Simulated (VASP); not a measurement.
OSZICAR of a VASP run on AgGaS₂ (chalcopyrite):

OSZICAR:
```
       N       E                     dE             d eps       ncg     rms          rms(c)
DAV:   1     0.608383187260E+03    0.60838E+03   -0.19768E+04 68418   0.596E+02
DAV:   2     0.582022355904E+02   -0.55018E+03   -0.45395E+03 54280   0.236E+02
DAV:   3    -0.326856474556E+02   -0.90888E+02   -0.87974E+02 60166   0.680E+01
DAV:   4    -0.364197691279E+02   -0.37341E+01   -0.37207E+01 59104   0.140E+01
DAV:   5    -0.364766910713E+02   -0.56922E-01   -0.56906E-01 66200   0.169E+00    0.155E+01
DAV:   6    -0.350788895099E+02    0.13978E+01   -0.67756E-01 68011   0.989E+00    0.114E+01
DAV:   7    -0.349901029872E+02    0.88787E-01   -0.27429E-01 60431   0.173E+00    0.513E+00
DAV:   8    -0.349748275144E+02    0.15275E-01   -0.49529E-02 63629   0.674E-01    0.884E-01
DAV:   9    -0.349744647871E+02    0.36273E-03   -0.28304E-03 61615   0.117E-01    0.183E-01
DAV:  10    -0.349745467316E+02   -0.81945E-04   -0.25511E-04 67101   0.383E-02    0.109E-01
DAV:  11    -0.349746553245E+02   -0.10859E-03   -0.35417E-05 58460   0.189E-02    0.258E-02
DAV:  12    -0.349746729121E+02   -0.17588E-04   -0.15295E-05 60490   0.104E-02    0.791E-03
DAV:  13    -0.349746737638E+02   -0.85177E-06   -0.95418E-07 64960   0.261E-03    0.397E-03
DAV:  14    -0.349746739942E+02   -0.23038E-06   -0.23261E-07 56386   0.135E-03    0.702E-04
DAV:  15    -0.349746740000E+02   -0.57917E-08   -0.13483E-08 37141   0.425E-04
   1 F= -.34974674E+02 E0= -.34974674E+02  d E =-.240746E-29
 imaginary and real dielectric function
```

Task: Which electronic solver shows in the log?

Result: It is blocked Davidson (ALGO = Normal, or the opening steps of other solvers). The INCAR had ALGO = Normal.

Task: Can the final energy be trusted as converged?

Result: The calculation finished and met its thresholds. It stopped with EDIFF = 1E-7, NELM = 100 (PBEsol GGA, plane waves, VASP's PBE PAW potentials (set 64)).

The compound is AgGaS2 in the chalcopyrite structure. It was relaxed first.
